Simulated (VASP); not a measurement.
Given:

```xyz
2
Lattice="0.0000 3.1503 3.1503 3.1503 0.0000 3.1503 3.1503 3.1503 0.0000" Properties=species:S:1:pos:R:3 pbc="T T T"
Sr     0.0000     0.0000     0.0000
Se     3.1503     3.1503     3.1503
```

Computed with PBE GGA, VASP's PBE PAW potentials (set 64) (plane waves; VASP). Settings: 480 eV cut-off, 8×8×8 Γ-centred mesh, Gaussian smearing of 0.050 eV, potentials Sr_sv Se.

Each row applies one change to this cell, which was relaxed at other settings and keeps the small stress of the first row; at a fixed cut-off the stress holds a Pulay part, so it need not integrate to ΔE exactly. Stress is in GPa, positive when the cell is compressed; gaps are those on the k-mesh, and 0.00 means metallic.

| change | ΔE (meV/atom) | σxx | σyy | σzz | largest shear component, with its sign (GPa) | largest force (eV/Å) | gap (eV) |
|---|---|---|---|---|---|---|---|
| none | 0.0 | 0.02 | 0.02 | 0.02 | 0.00 | 0.000 | 2.23 |
| isotropic strain of -1.0 % | 4.1 | 1.35 | 1.35 | 1.35 | 0.00 | 0.000 | 2.17 |
| biaxial strain of +2.0 % in the xy plane | ___ | ___ | ___ | ___ | ___ | ___ | ___ |
| isotropic strain of -0.5 % | 1.1 | 0.67 | 0.67 | 0.67 | 0.00 | 0.000 | 2.20 |
| biaxial strain of +1.5 % in the xy plane | 4.2 | -1.45 | -1.45 | -0.42 | 0.00 | 0.000 | 2.27 |
| atom 1 (Sr) moved by -0.050 Å along y | 1.6 | 0.02 | 0.14 | 0.02 | 0.00 | 0.126 | 2.24 |
| atom 1 (Sr) moved by -0.200 Å along y | ___ | ___ | ___ | ___ | ___ | ___ | ___ |
| shear strain γ_yz = +2.0 % | 0.8 | 0.02 | 0.03 | 0.03 | -0.42 | 0.000 | 2.19 |
| shear strain γ_xy = +2.0 % | 0.8 | 0.03 | 0.03 | 0.02 | -0.42 | 0.000 | 2.19 |

Question: Complete the blanks.

Answer: 
- atom 1 (Sr) moved by -0.200 Å along y, ΔE (meV/atom): 26.6
- atom 1 (Sr) moved by -0.200 Å along y, σxx: -0.12
- atom 1 (Sr) moved by -0.200 Å along y, σyy: 1.84
- atom 1 (Sr) moved by -0.200 Å along y, σzz: -0.12
- atom 1 (Sr) moved by -0.200 Å along y, largest shear component, with its sign (GPa): 0.00
- atom 1 (Sr) moved by -0.200 Å along y, largest force (eV/Å): 0.565
- atom 1 (Sr) moved by -0.200 Å along y, gap (eV): 2.30
- biaxial strain of +2.0 % in the xy plane, ΔE (meV/atom): 7.5
- biaxial strain of +2.0 % in the xy plane, σxx: -1.88
- biaxial strain of +2.0 % in the xy plane, σyy: -1.88
- biaxial strain of +2.0 % in the xy plane, σzz: -0.57
- biaxial strain of +2.0 % in the xy plane, largest shear component, with its sign (GPa): 0.00
- biaxial strain of +2.0 % in the xy plane, largest force (eV/Å): 0.000
- biaxial strain of +2.0 % in the xy plane, gap (eV): 2.29

Failed runs are left out, and for metals the shear rows, which the mesh's noise covers.

The compound is SrSe in the rock salt structure.
